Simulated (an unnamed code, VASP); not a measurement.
# Cross-check of Hf2CCl2 (Hf2CCl2 MXene bilayer, AA) between VASP and the unnamed code, part 2 of 2

Wanted: the spread between two codes on one cell, functional and k mesh. Of the first pair: The structure shown is the start of the unnamed-code relaxation below; VASP solves that cell, so the two are compared at the walk's first step.

VASP 6.6.1 and the unnamed code.

So far: Starting point; the unnamed code: relaxation, PBE with D3(BJ).

## 3. VASP: single point, PBE with D3(BJ), start cell, pair 1

Level of this step: PBE with D3(BJ); plane waves and PAW (Cl, Hf_pv, C) (VASP).

The same cell, functional, mesh and smearing now go to VASP, with its own data sets.

Lines of VASP's logs that name or quote its potential files are left out.

The input, INCAR:

```
SYSTEM = Hf2CCl2
PREC = Accurate
ENCUT = 520
EDIFF = 1E-06
NELM = 120
ISMEAR = -1
SIGMA = 0.05
LREAL = .FALSE.
ALGO = Normal
GGA = PE
IVDW = 12
NBANDS = 48
LASPH = .TRUE.
LORBIT = 11
LWAVE = .FALSE.
LCHARG = .FALSE.
ISIF = 2
LDIPOL = .TRUE.
IDIPOL = 3
DIPOL = 0.5 0.5 0.5
LVHAR = .TRUE.
GGA_COMPAT = .FALSE.
NELMDL = -8
KPAR = 2
```

The input, POSCAR:

```
Hf2CCl2
1.0
    3.2890000000      0.0000000000      0.0000000000
   -1.6445000000      2.8483580000      0.0000000000
    0.0000000000      0.0000000000     61.7656770000
Cl Hf C
4 4 2
Direct
    0.3333332748      0.6666665496      0.3756131419
    0.6666667252      0.3333334504      0.4749051646
    0.3333332748      0.6666665496      0.5250948516
    0.6666667252      0.3333334504      0.6243868581
    0.6666667252      0.3333334504      0.4042482526
    0.3333332748      0.6666665496      0.4462700376
    0.6666667252      0.3333334504      0.5537299624
    0.3333332748      0.6666665496      0.5957517474
    0.0000000000      0.0000000000      0.4252591451
    0.0000000000      0.0000000000      0.5747408549
```

The input, KPOINTS:

```
Automatic mesh
0
Gamma
12 12 1
0 0 0
```

Potentials, in the order of the species: Cl, Hf_pv and C (PBE family, release 64).

On the command line:

```bash
> mpirun -np 2 vasp_std
```

Numbers of over 12 decimals in the logs are rounded to 6 here.

Log:

```text
[banner, memory and clock lines left out]
running    2 mpi-ranks, on    1 nodes
 distrk:  each k-point on    1 cores,    2 groups
 distr:  one band on    1 cores,    1 groups

 POSCAR found type information on POSCAR ClHfC
 POSCAR found :  3 types and      10 ions
 LDA part: xc-table for (Slater+PW92), standard interpolation
|                                                                             |
|           W    W    AA    RRRRR   N    N  II  N    N   GGGG   !!!           |
|           W    W   A  A   R    R  NN   N  II  NN   N  G    G  !!!           |
|           W    W  A    A  R    R  N N  N  II  N N  N  G       !!!           |
|           W WW W  AAAAAA  RRRRR   N  N N  II  N  N N  G  GGG   !            |
|           WW  WW  A    A  R   R   N   NN  II  N   NN  G    G                |
|           W    W  A    A  R    R  N    N  II  N    N   GGGG   !!!           |
|                                                                             |
|     One of the lattice vectors is very long (>50 A), but AMIN is rather     |
|     large. This can spoil convergence since charge sloshing might occur     |
|     along the long lattice vector. If problems with convergence are         |
|     observed, try to decrease AMIN to a smaller value (e.g. 0.01).          |
|     Note: This warning only applies if the self-consistency cycle is        |
|     used.                                                                   |
|                                                                             |

 POSCAR, INCAR and KPOINTS ok, starting setup
 FFT: planning ... GRIDC
 FFT: planning ... GRID_SOFT
 FFT: planning ... GRID
 WAVECAR not read
 entering main loop
       N       E                     dE             d eps       ncg     rms          rms(c)
DAV:   1     0.558750769884E+03    0.55875E+03   -0.35632E+04  2320   0.125E+03
DAV:   2    -0.172652050673E+02   -0.57602E+03   -0.56476E+03  2472   0.286E+02
DAV:   3    -0.880604645804E+02   -0.70795E+02   -0.69950E+02  2120   0.895E+01
DAV:   4    -0.908743254808E+02   -0.28139E+01   -0.27982E+01  2488   0.197E+01
DAV:   5    -0.909430236722E+02   -0.68698E-01   -0.68580E-01  2312   0.300E+00
DAV:   6    -0.909462330048E+02   -0.32093E-02   -0.32071E-02  2536   0.637E-01
DAV:   7    -0.909463595968E+02   -0.12659E-03   -0.12656E-03  2320   0.116E-01
DAV:   8    -0.909463666216E+02   -0.70249E-05   -0.70240E-05  2288   0.265E-02    0.101E+02
DAV:   9    -0.792396822170E+02    0.11707E+02   -0.52004E+01  2168   0.254E+01    0.656E+01
DAV:  10    -0.795986315935E+02   -0.35895E+00   -0.90749E+00  2200   0.109E+01    0.112E+01
DAV:  11    -0.794672585821E+02    0.13137E+00   -0.13501E+00  2208   0.469E+00    0.358E+00
DAV:  12    -0.795102099872E+02   -0.42951E-01   -0.70955E-01  2296   0.435E+00    0.186E+00
DAV:  13    -0.794419857468E+02    0.68224E-01   -0.42592E-01  2264   0.302E+00    0.856E-01
DAV:  14    -0.794366218554E+02    0.53639E-02   -0.72114E-02  2280   0.153E+00    0.486E-01
[...]
DAV:  24    -0.794378206035E+02   -0.43183E-04   -0.23412E-06  1816   0.435E-03    0.912E-03
DAV:  25    -0.794378595383E+02   -0.38935E-04   -0.96109E-07  1528   0.350E-03    0.264E-03
DAV:  26    -0.794378777932E+02   -0.18255E-04   -0.42416E-07  1472   0.211E-03    0.166E-03
DAV:  27    -0.794378858732E+02   -0.80801E-05   -0.10657E-07  1368   0.110E-03    0.129E-03
DAV:  28    -0.794378955339E+02   -0.96606E-05   -0.23445E-07  1416   0.122E-03    0.124E-03
DAV:  29    -0.794378979567E+02   -0.24228E-05   -0.34700E-08  1320   0.733E-04    0.821E-04
DAV:  30    -0.794378989683E+02   -0.10117E-05   -0.27352E-08  1312   0.432E-04    0.495E-04
DAV:  31    -0.794378996996E+02   -0.73129E-06   -0.80575E-09  1264   0.317E-04
   1 F= -.82370723E+02 E0= -.82357966E+02  d E =-.255130E-01
```

Parts of OUTCAR (step 3):

```text
ion  position               nearest neighbor table
   1  0.333  0.667  0.376-   5 2.59   5 2.59   5 2.60
   2  0.667  0.333  0.475-   6 2.60   6 2.60   6 2.60
   3  0.333  0.667  0.525-   7 2.59   7 2.59   7 2.60
   4  0.667  0.333  0.624-   8 2.59   8 2.59   8 2.60
   5  0.667  0.333  0.404-   9 2.30   9 2.30   9 2.30   1 2.59   1 2.59   1 2.60   6 3.22   6 3.22
                             6 3.22
   6  0.333  0.667  0.446-   9 2.30   9 2.30   9 2.30   2 2.60   2 2.60   2 2.60   5 3.22   5 3.22
                             5 3.22
   7  0.667  0.333  0.554-  10 2.30  10 2.30  10 2.30   3 2.59   3 2.59   3 2.60   8 3.22   8 3.22
                             8 3.22
   8  0.333  0.667  0.596-  10 2.30  10 2.30  10 2.30   4 2.59   4 2.59   4 2.60   7 3.22   7 3.22
                             7 3.22
   9  0.000  0.000  0.425-   6 2.30   5 2.30   6 2.30   5 2.30   5 2.30   6 2.30
  10  0.000  0.000  0.575-   8 2.30   7 2.30   8 2.30   7 2.30   7 2.30   8 2.30

  LATTYP: Found a hexagonal cell.
 ALAT       =     3.2890000000
 C/A-ratio  =    18.7794700517

 Subroutine GETGRP returns: Found 12 space group operations
 (whereof 12 operations were pure point group operations)

The static configuration has the point symmetry D_3d.

 Found     19 irreducible k-points:

   k-points           NKPTS =     19   k-points in BZ     NKDIM =     19   number of bands    NBANDS=     48

   dimension x,y,z NGX =    24 NGY =   24 NGZ =  480
   dimension x,y,z NGXF=    48 NGYF=   48 NGZF=  960

   ENCUT  =  520.0 eV  38.22 Ry    6.18 a.u.   6.12  6.12114.84*2*pi/ulx,y,z

   NELECT =      76.0000    total number of electrons

 k-points in reciprocal lattice and weights: Automatic mesh
   0.00000000  0.00000000  0.00000000       0.007
   0.08333333  0.00000000  0.00000000       0.042
   0.16666667  0.00000000  0.00000000       0.042
   0.25000000  0.00000000  0.00000000       0.042
   0.33333333  0.00000000  0.00000000       0.042
   0.41666667  0.00000000  0.00000000       0.042
   0.50000000  0.00000000  0.00000000       0.021
   0.08333333  0.08333333  0.00000000       0.042
   0.16666667  0.08333333  0.00000000       0.083
[...]
0.33333333  0.25000000  0.00000000       0.083
   0.33333333  0.33333333  0.00000000       0.014

 dipolmoment           0.000000      0.000000     -0.000008 electrons x Angstroem

 average (electrostatic) potential at core
       1 -98.6034       2 -98.6075       3 -98.6075       4 -98.6036       5 -43.5615
       6 -43.5586       7 -43.5588       8 -43.5617       9 -55.2567      10 -55.2568

 E-fermi :  -0.6165

 k-point     1 :       0.0000    0.0000    0.0000
  band No.  band energies     occupation
    ...
     34      -3.1613      2.00000
     35      -3.1481      2.00000
     36      -3.1481      2.00000
     37      -0.9683      1.99824
     38      -0.8647      1.98612
     39      -0.1492      0.00017
     40      -0.1492      0.00017
     41      -0.1425      0.00015
     42      -0.1425      0.00015
     43       1.4566      0.00000
    ...

 k-point     2 :       0.0833    0.0000    0.0000
  band No.  band energies     occupation
    ...
     34      -3.4752      2.00000
     35      -3.2294      2.00000
     36      -3.2161      2.00000
     37      -0.9049      1.99377
     38      -0.8111      1.95999
     39      -0.4007      0.02635
     40      -0.3746      0.01572
     41       0.0226      0.00001
     42       0.0303      0.00000
     43       1.4815      0.00000
    ...

 k-point     3 :       0.1667    0.0000    0.0000
  band No.  band energies     occupation
    ...
     34      -4.0304      2.00000
     35      -3.3463      2.00000
     36      -3.3352      2.00000
     37      -1.3158      2.00000
     38      -1.2783      2.00000
     39      -0.3203      0.00533
     40      -0.1876      0.00038
     41       0.5057      0.00000
     42       0.5150      0.00000
     43       1.1409      0.00000
    ...

 Edisp (eV)   -2.93282

  Total       2.38020     2.38020    -6.78566    -0.00000     0.00000     0.00000
  in kB       6.59051     6.59051   -18.78870    -0.00000     0.00000     0.00000
  external pressure =       -1.87 kB  Pullay stress =        0.00 kB

  energy-cutoff  :      520.00
  volume of cell :      578.64
      direct lattice vectors                 reciprocal lattice vectors
     3.289000000  0.000000000  0.000000000     0.304043782  0.175539732  0.000000000
    -1.644500000  2.848358000  0.000000000     0.000000000  0.351079464  0.000000000
     0.000000000  0.000000000 61.765677000     0.000000000  0.000000000  0.016190222

 POSITION                                       TOTAL-FORCE (eV/Angst)
 -----------------------------------------------------------------------------------
     -0.00000      1.89890     23.20000        -0.000000     -0.000000     -0.378382
      1.64450      0.94945     29.33284        -0.000000      0.000000      0.341050
     -0.00000      1.89890     32.43284         0.000000     -0.000000     -0.341050
      1.64450      0.94945     38.56568         0.000000     -0.000000      0.378382
      1.64450      0.94945     24.96867        -0.000000      0.000000      2.133948
     -0.00000      1.89890     27.56417         0.000000      0.000000     -2.078288
      1.64450      0.94945     34.20151        -0.000000     -0.000000      2.078288
     -0.00000      1.89890     36.79701        -0.000000     -0.000000     -2.133948
      0.00000      0.00000     26.26642        -0.000000      0.000000      0.002787
      0.00000      0.00000     35.49926        -0.000000      0.000000     -0.002787
 -----------------------------------------------------------------------------------
    total drift:                                0.000000     -0.000000     -0.001454

  FREE ENERGIE OF THE ION-ELECTRON SYSTEM (eV)
  ---------------------------------------------------
  free  energy   TOTEN  =       -82.3707227907 eV

  energy  without entropy=      -82.3452098306  energy(sigma->0) =      -82.35796631

 vacuum level on the upper side and lower side of the slab         2.955         2.955

 total charge
# of ion       s       p       d       tot
------------------------------------------
    1        1.602   3.561   0.000   5.164
    2        1.603   3.562   0.000   5.165
    3        1.603   3.562   0.000   5.165
    4        1.602   3.561   0.000   5.164
    5        0.289   6.483   1.714   8.485
    6        0.289   6.483   1.714   8.486
    7        0.289   6.483   1.714   8.486
    8        0.289   6.483   1.714   8.485
    9        0.861   1.523   0.000   2.384
   10        0.861   1.523   0.000   2.384
--------------------------------------------------
tot          9.288  43.223   6.856  59.367

[... 3 further parts left out ...]
```

## 4. Differences

Known differences besides the potentials themselves: the unnamed code cuts the interaction across the vacuum, VASP repeats the sheet with a dipole correction (LDIPOL); the data sets hold 140 valence electrons in the unnamed code (on its default PAW (the set named soft_2) files) and 76 in VASP; the cutoff is 420 eV in the unnamed code and 520 eV in VASP. Total energies have different zeros and are not compared.

Forces (eV/Å; atoms numbered as in POSCAR):

```csv
atom,"unnamed code x, y, z","VASP x, y, z"
Cl1,"0.000, 0.000, -0.439","0.000, 0.000, -0.378"
Cl2,"0.000, 0.000, 0.402","0.000, 0.000, 0.341"
Cl3,"0.000, 0.000, -0.402","0.000, 0.000, -0.341"
Cl4,"0.000, 0.000, 0.439","0.000, 0.000, 0.378"
Hf5,"0.000, 0.000, 2.103","0.000, 0.000, 2.134"
Hf6,"0.000, 0.000, -2.047","0.000, 0.000, -2.078"
Hf7,"0.000, 0.000, 2.047","0.000, 0.000, 2.078"
Hf8,"0.000, 0.000, -2.103","0.000, 0.000, -2.134"
C9,"0.000, 0.000, 0.003","0.000, 0.000, 0.003"
C10,"0.000, 0.000, -0.003","0.000, 0.000, -0.003"
```

The forces differ by 25 meV/Å r.m.s., which is 3.2 % of the r.m.s. force of 0.780 eV/Å (both taken over all components). Where the cell holds vacuum, a pressure given here is an average over it and none of the material.

## 5. The unnamed code: relaxation, PBE with D3(BJ)

This run makes the geometry at which the two programs are then compared.

The structure compared here is the end of the unnamed-code relaxation.

This is the run of step 2 again, met here at its other cell.

## 6. VASP: single point, PBE with D3(BJ), relaxed cell, pair 2

The same cell, functional, mesh and smearing now go to VASP, with its own data sets.

INCAR is that of step 3.

The input, POSCAR:

```
Hf2CCl2
1.0
    3.3780162143      0.0000000000      0.0000000000
   -1.6890081072      2.9254478560      0.0000000000
    0.0000000000      0.0000000000     61.7656770306
Cl Hf C
4 4 2
Direct
    0.3333333333      0.6666666667      0.3797564377
    0.6666666667      0.3333333333      0.4754425862
    0.3333333333      0.6666666667      0.5245574138
    0.6666666667      0.3333333333      0.6202435623
    0.6666666667      0.3333333333      0.4087231439
    0.3333333333      0.6666666667      0.4465939022
    0.6666666667      0.3333333333      0.5534060978
    0.3333333333      0.6666666667      0.5912768561
    0.0000000000      0.0000000000      0.4276516807
    0.0000000000      0.0000000000      0.5723483193
```

KPOINTS is that of step 3.

On the command line:

```bash
> mpirun -np 2 vasp_std
```

Log:

```text
[banner, memory and clock lines left out]
running    2 mpi-ranks, on    1 nodes
[...]
LDA part: xc-table for (Slater+PW92), standard interpolation
 [... a notice as in an earlier step ...]

 POSCAR, INCAR and KPOINTS ok, starting setup
[...]
entering main loop
       N       E                     dE             d eps       ncg     rms          rms(c)
DAV:   1     0.546704247228E+03    0.54670E+03   -0.35377E+04  2336   0.124E+03
DAV:   2    -0.180697352440E+02   -0.56477E+03   -0.55531E+03  2512   0.276E+02
DAV:   3    -0.889022436635E+02   -0.70833E+02   -0.70113E+02  2136   0.885E+01
DAV:   4    -0.916392390657E+02   -0.27370E+01   -0.27217E+01  2488   0.194E+01
[...]
DAV:  28    -0.801276297894E+02   -0.24869E-05   -0.36161E-08  1344   0.473E-04    0.709E-04
DAV:  29    -0.801276317769E+02   -0.19875E-05   -0.22007E-08  1272   0.380E-04    0.360E-04
DAV:  30    -0.801276324793E+02   -0.70240E-06   -0.73715E-09  1296   0.227E-04
   1 F= -.82988197E+02 E0= -.82981498E+02  d E =-.133979E-01
```

From OUTCAR (step 6):

```text
 Edisp (eV)   -2.86056

  Total      -0.80679    -0.80679    -0.97438     0.00000     0.00000     0.00000
  in kB      -2.11771    -2.11771    -2.55763     0.00000     0.00000     0.00000
  external pressure =       -2.26 kB  Pullay stress =        0.00 kB

 POSITION                                       TOTAL-FORCE (eV/Angst)
 -----------------------------------------------------------------------------------
     -0.00000      1.95030     23.45591         0.000000     -0.000000      0.056738
      1.68901      0.97515     29.36603        -0.000000      0.000000     -0.057890
     -0.00000      1.95030     32.39964         0.000000     -0.000000      0.057890
      1.68901      0.97515     38.30976        -0.000000      0.000000     -0.056738
      1.68901      0.97515     25.24506         0.000000     -0.000000      0.049411
     -0.00000      1.95030     27.58417         0.000000      0.000000     -0.050179
      1.68901      0.97515     34.18150         0.000000     -0.000000      0.050179
     -0.00000      1.95030     36.52062        -0.000000      0.000000     -0.049411
      0.00000      0.00000     26.41420         0.000000     -0.000000      0.001666
      0.00000      0.00000     35.35148         0.000000      0.000000     -0.001666
 -----------------------------------------------------------------------------------
    total drift:                                0.000000      0.000000     -0.000000

  FREE ENERGIE OF THE ION-ELECTRON SYSTEM (eV)
  ---------------------------------------------------
  free  energy   TOTEN  =       -82.9881965609 eV

  energy  without entropy=      -82.9747986862  energy(sigma->0) =      -82.98149762

[... 1 part as in an earlier step ...]

[... 2 further parts left out ...]
[key lines of the parts left out:]
E-fermi :  -1.0120
```

## 7. Side by side

What differs besides the data sets and the points named for the pairs above, as far as they apply: the data sets hold 140 valence electrons in the unnamed code (on its default PAW (the set named soft_2) files) and 76 in VASP. Total energies have different zeros and are not compared.

Forces (eV/Å; atoms numbered as in POSCAR):

```csv
atom,"unnamed code x, y, z","VASP x, y, z"
Cl1,"0.000, 0.000, -0.002","0.000, 0.000, 0.057"
Cl2,"0.000, 0.000, 0.001","0.000, 0.000, -0.058"
Cl3,"0.000, 0.000, -0.001","0.000, 0.000, 0.058"
Cl4,"0.000, 0.000, 0.002","0.000, 0.000, -0.057"
Hf5,"0.000, 0.000, -0.001","0.000, 0.000, 0.049"
Hf6,"0.000, 0.000, 0.000","0.000, 0.000, -0.050"
Hf7,"0.000, 0.000, 0.000","0.000, 0.000, 0.050"
Hf8,"0.000, 0.000, 0.001","0.000, 0.000, -0.049"
C9,"0.000, 0.000, 0.002","0.000, 0.000, 0.002"
C10,"0.000, 0.000, -0.002","0.000, 0.000, -0.002"
```

The forces differ by 28 meV/Å r.m.s., where the r.m.s. force is 0.001 eV/Å in the unnamed code and 0.028 eV/Å in VASP: the atoms lie near their places of rest in the unnamed code, so a percentage would say little (all taken over all components). Where the cell holds vacuum, a pressure given here is an average over it and none of the material.

## 8. Summary of results

```yaml
r_m_s_force_difference_single_point_pbe_with_d3_bj_start_cell_pair_1: 3.2 % of the r.m.s. force
r_m_s_force_difference_single_point_pbe_with_d3_bj_relaxed_cell_pair_2: 28 meV/Å
```

The r.m.s. force difference is 28 meV/Å (single point, PBE with D3(BJ), relaxed cell, pair 2), beyond the 12 meV/Å picked in this series as the mark of a large difference. The data sets hold unlike numbers of valence electrons (140 in the unnamed code and 76 in VASP), so part of the differences may come from the potentials. What causes the difference of the single point, PBE with D3(BJ), start cell, pair 1 pair stays open here. What causes the difference of the single point, PBE with D3(BJ), relaxed cell, pair 2 pair stays open here. Such differences can come from data sets, numerical settings and the points named under the comparisons, not from the functional's error against experiment.

[Lines on the potential files, build, host, timing and source positions are cut from VASP's logs without a mark.]

[Logs are printed without paths, hosts, clocks, repeated set-up lines and the standing remarks that a program may print on its own settings, such as how far it seeks lower states.]

[Hosts, paths, dates, database ids (printed as entryN), source tags and the programs' standing remarks are cut or masked in the printed files.]

[VASP runs that did not converge can be left out without a line of their own.]
